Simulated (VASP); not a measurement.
Calculation: PBE GGA, VASP's PBE PAW potentials (set 64) (plane waves; VASP).

A VASP calculation is set up with these files.

File KPOINTS:
```
Automatic mesh
0
Gamma
14 14 14
0 0 0
```

INCAR:
```
SYSTEM  =  NbN
LWAVE  =  .FALSE.
LASPH  =  .TRUE.
ISMEAR  =  1   ! Methfessel-Paxton
ENCUT  =  600   ! plane-wave cut-off (eV)
LREAL  =  .FALSE.
NELM  =  100
GGA  =  PE
EDIFF  =  1E-7
LMAXMIX  =  4
ALGO  =  Normal
ISIF  =  2   ! forces and stress, cell fixed
PREC  =  Accurate
LCHARG  =  .FALSE.
SIGMA  =  0.1   ! width (eV)
```

### POSCAR
```
NbN
1
    0.0000000000     2.2755036270     2.2755036270
    2.2755036270     0.0000000000     2.2755036270
    2.2755036270     2.2755036270     0.0000000000
Nb N
1 1
Direct
  0.0000000000   0.0000000000   0.0000000000
  0.5000000000   0.5000000000   0.5000000000
```

POTCAR, in this order: Nb_sv N (PBE.64 set). Program: vasp_std.

The run wrote:

### OSZICAR
```
       N       E                     dE             d eps       ncg     rms          rms(c)
DAV:   1     0.184497100111E+03    0.18450E+03   -0.11255E+04  2704   0.161E+03
DAV:   2    -0.114433897899E+02   -0.19594E+03   -0.18896E+03  3077   0.523E+02
DAV:   3    -0.231579359043E+02   -0.11715E+02   -0.11243E+02  3868   0.109E+02
DAV:   4    -0.238694940152E+02   -0.71156E+00   -0.70745E+00  4065   0.274E+01
DAV:   5    -0.239012213319E+02   -0.31727E-01   -0.31737E-01  3964   0.403E+00    0.118E+01
DAV:   6    -0.206535951585E+02    0.32476E+01   -0.17560E+01  4403   0.388E+01    0.474E+00
DAV:   7    -0.204103978552E+02    0.24320E+00   -0.12127E+00  4147   0.119E+01    0.240E+00
DAV:   8    -0.203903280379E+02    0.20070E-01   -0.23037E-01  3864   0.558E+00    0.811E-01
DAV:   9    -0.203861033633E+02    0.42247E-02   -0.40272E-02  3942   0.247E+00    0.468E-01
DAV:  10    -0.203858088811E+02    0.29448E-03   -0.23158E-03  3999   0.650E-01    0.129E-01
DAV:  11    -0.203857246944E+02    0.84187E-04   -0.88575E-04  3938   0.303E-01    0.466E-02
DAV:  12    -0.203857208985E+02    0.37959E-05   -0.77926E-05  3584   0.941E-02    0.712E-03
DAV:  13    -0.203857207528E+02    0.14574E-06   -0.59948E-06  4483   0.287E-02    0.450E-03
DAV:  14    -0.203857209127E+02   -0.15990E-06   -0.23026E-07  2516   0.690E-03    0.208E-03
DAV:  15    -0.203857211193E+02   -0.20667E-06   -0.85296E-08  1787   0.470E-03    0.321E-04
DAV:  16    -0.203857210931E+02    0.26249E-07   -0.14297E-08  1652   0.192E-03
   1 F= -.20385721E+02 E0= -.20385567E+02  d E =-.463127E-03
```

### OUTCAR
```
------------------------ aborting loop because EDIFF is reached ----------------------------------------
  FORCE on cell =-STRESS in cart. coord.  units (eV):
  Direction    XX          YY          ZZ          XY          YZ          ZX
  --------------------------------------------------------------------------------------
  Total       -3.3116655     -3.3116655     -3.3116655     -0.0000000     -0.0000000      0.0000000
  in kB     -225.1616641   -225.1616641   -225.1616641     -0.0000000     -0.0000000      0.0000000
  external PRESSURE =    -225.1616641 kB  Pullay stress =       0.0000000 kB
  volume of cell :       23.56
      direct lattice vectors                 reciprocal lattice vectors
     0.000000000  2.275503627  2.275503627    -0.219731577  0.219731577  0.219731577
     2.275503627  0.000000000  2.275503627     0.219731577 -0.219731577  0.219731577
     2.275503627  2.275503627  0.000000000     0.219731577  0.219731577 -0.219731577
  FREE ENERGIE OF THE ION-ELECTRON SYSTEM (eV)
  ---------------------------------------------------
  free  energy   TOTEN  =       -20.3857210931 eV

  energy  without entropy=      -20.3852579665  energy(sigma->0) =      -20.38556672
```
(Selected blocks of OUTCAR.)

OUTCAR:
```
 val. band max:       12.3020321276   @ k =  -0.2857   0.4286   0.2143

 cond. band min:      12.3108145941   @ k =  -0.2857   0.3571   0.1429


 Fermi energy:        12.3104305134

 k-point     1 :       0.0000    0.0000    0.0000
  band No.  band energies     occupation
      1     -44.1380      2.00000
      2     -19.8764      2.00000
      3     -19.8764      2.00000
      4     -19.8764      2.00000
      5      -4.5774      2.00000
      6       9.3225      2.00000
      7       9.3225      2.00000
      8       9.3225      2.00000
      9      10.5961      2.00000
     10      10.5961      2.00000
     11      10.5961      2.00000
     12      12.1990      2.06656
     13      12.1990      2.06656

 k-point     2 :       0.0714    0.0000    0.0000
  band No.  band energies     occupation
      1     -44.1339      2.00000
      2     -19.9140      2.00000
      3     -19.8798      2.00000
      4     -19.8798      2.00000
      5      -4.4879      2.00000
      6       8.7706      2.00000
      7       8.9193      2.00000
      8       8.9193      2.00000
      9      10.7591      2.00000
     10      10.7591      2.00000
     11      10.8671      2.00000
     12      12.6517     -0.00002
     13      12.6517     -0.00002

 k-point     3 :       0.1429    0.0000    0.0000
  band No.  band energies     occupation
      1     -44.1224      2.00000
      2     -20.0177      2.00000
      3     -19.8892      2.00000
      4     -19.8892      2.00000
      5      -4.2328      2.00000
      6       7.7322      2.00000
      7       8.1719      2.00000
      8       8.1719      2.00000
      9      11.1146      2.00000
     10      11.1146      2.00000
     11      11.2467      2.00000
     12      13.6628     -0.00000
     13      13.6628     -0.00000

 k-point     4 :       0.2143    0.0000    0.0000
  band No.  band energies     occupation
      1     -44.1058      2.00000
      2     -20.1643      2.00000
      3     -19.9028      2.00000
...
```

The compound is NbN in the rock salt structure, the cubic δ form, which competes with hexagonal ones. This cell was strained or had an atom moved on purpose. VASP warned that the highest band is occupied, so more bands are needed.
